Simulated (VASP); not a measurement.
Ca (space group Im-3m): the measured cell of entry 9011034 of the Crystallography Open Database is

```cif
data_Ca2
_chemical_formula_sum 'Ca2'
_space_group_name_H-M_alt 'Im-3m'
_space_group_IT_number 229
_space_group_name_Hall '-I 4 2 3'
_cell_length_a 4.48000
_cell_length_b 4.48000
_cell_length_c 4.48000
_cell_angle_alpha 90.000
_cell_angle_beta 90.000
_cell_angle_gamma 90.000
loop_
_atom_site_label
_atom_site_type_symbol
_atom_site_symmetry_multiplicity
_atom_site_Wyckoff_symbol
_atom_site_fract_x
_atom_site_fract_y
_atom_site_fract_z
_atom_site_occupancy
Ca1 Ca 2 a 0.00000 0.00000 0.00000 1
```
(The calculation used a cell of 1 atom; values per cell refer to that cell.)

Method: r2SCAN meta-GGA, VASP's PBE PAW potentials (set 64) (plane waves; VASP). Settings: 400 eV cut-off, 13×13×13 Γ-centred mesh, tetrahedra with Blöchl corrections, potentials Ca_sv.

The calculation is for a static lattice at zero pressure; the measurement, whose temperature isn't given here, holds thermal and zero-point expansion. The entry's conditions were not checked, so it may have been measured under pressure.

How far does the relaxed conventional cell lie from the measured one?

```csv
,measured,computed,difference
a (Å),4.480,4.431,-1.1 %
V (Å³/atom),44.96,43.51,-3.2 %
```

The structure comes from a measured Ca entry (Im-3m) of the Crystallography Open Database, whose conditions weren't checked. It was relaxed first. Symmetry was kept, so distortions that lower it aren't found.
